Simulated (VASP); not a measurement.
```
MgTe
1.0
    2.28749    -3.96204     0.00000
    2.28749     3.96204     0.00000
    0.00000     0.00000     7.44183
Mg Te
2 2
Direct
  0.66667   0.33333   0.49973
  0.33333   0.66667   0.99973
  0.66667   0.33333   0.87627
  0.33333   0.66667   0.37627
```

Level of theory: MS2 meta-GGA, VASP's PBE PAW potentials (set 64) (plane waves; VASP). Numerical set-up: 520 eV cut-off, 6×6×4 Γ-centred mesh, tetrahedra with Blöchl corrections, potentials Mg Te.

Unless said otherwise, spin-orbit coupling is left out, though it shifts the bands of the heavy elements here.

### Question
Give the energies of bands 3 to 11 at the high-symmetry points, in eV from the valence-band maximum.

### Answer

```tsv
band	Γ	M	K	A	L	H
3	-3.23	-3.06	-2.54	-1.94	-3.14	-2.94
4	-0.50	-2.58	-2.54	-1.94	-3.14	-2.94
5	-0.50	-1.94	-2.32	-0.26	-0.87	-1.90
6	-0.01	-1.22	-1.38	-0.26	-0.87	-1.90
7	-0.01	-0.97	-1.38	-0.26	-0.87	-0.62
8	0.00	-0.45	-1.34	-0.26	-0.87	-0.62
9	3.16	3.53	3.82	4.04	3.63	4.37
10	3.50	4.33	6.32	4.04	3.63	4.37
11	5.68	4.65	6.32	5.96	4.67	5.41
```

The gap is direct, 3.16 eV, from the valence maximum at Γ to the conduction minimum at Γ.

The compound is MgTe in the wurtzite structure. It was relaxed first.
